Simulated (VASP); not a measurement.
OSZICAR of a VASP run on AuAl$_{2}$ (fluorite):

OSZICAR:
```
       N       E                     dE             d eps       ncg     rms          rms(c)
DAV:   1     0.576288309274E+02    0.57629E+02   -0.68790E+03  1472   0.110E+03
DAV:   2    -0.114705502713E+02   -0.69099E+02   -0.63385E+02  1624   0.200E+02
DAV:   3    -0.132724569692E+02   -0.18019E+01   -0.17852E+01  1780   0.318E+01
DAV:   4    -0.132876382584E+02   -0.15181E-01   -0.15179E-01  1656   0.340E+00
DAV:   5    -0.132878789369E+02   -0.24068E-03   -0.24067E-03  1808   0.456E-01    0.948E+00
DAV:   6    -0.120568456778E+02    0.12310E+01   -0.65316E+00  1584   0.289E+01    0.404E+00
DAV:   7    -0.119861357299E+02    0.70710E-01   -0.27760E-01  1524   0.627E+00    0.191E+00
DAV:   8    -0.119566178014E+02    0.29518E-01   -0.22959E-02  1612   0.123E+00    0.402E-01
DAV:   9    -0.119555820373E+02    0.10358E-02   -0.32835E-03  1608   0.691E-01    0.184E-01
DAV:  10    -0.119557179622E+02   -0.13592E-03   -0.23207E-04  1516   0.128E-01    0.350E-02
DAV:  11    -0.119557113080E+02    0.66542E-05   -0.67099E-06  1756   0.234E-02    0.127E-02
DAV:  12    -0.119557126641E+02   -0.13562E-05   -0.34582E-06  1500   0.132E-02    0.327E-03
DAV:  13    -0.119557127740E+02   -0.10989E-06   -0.19930E-07  1308   0.513E-03    0.715E-04
DAV:  14    -0.119557128098E+02   -0.35755E-07   -0.19584E-08   860   0.123E-03
   1 F= -.11955713E+02 E0= -.11955900E+02  d E =0.560564E-03
```

Task: Which electronic solver shows in the log?

Result: It is blocked Davidson (ALGO = Normal, or the opening steps of other solvers). The INCAR had ALGO = Normal.

Task: Can the final energy be trusted as converged?

Result: The calculation finished and met its thresholds. It stopped with EDIFF = 1E-7, NELM = 100 (PBE GGA, plane waves, VASP's PBE PAW potentials (set 64)).

The compound is AuAl2 in the fluorite structure. This cell was strained or had an atom moved on purpose. The electron count is odd and the run is not spin-polarised, which forces a metal.
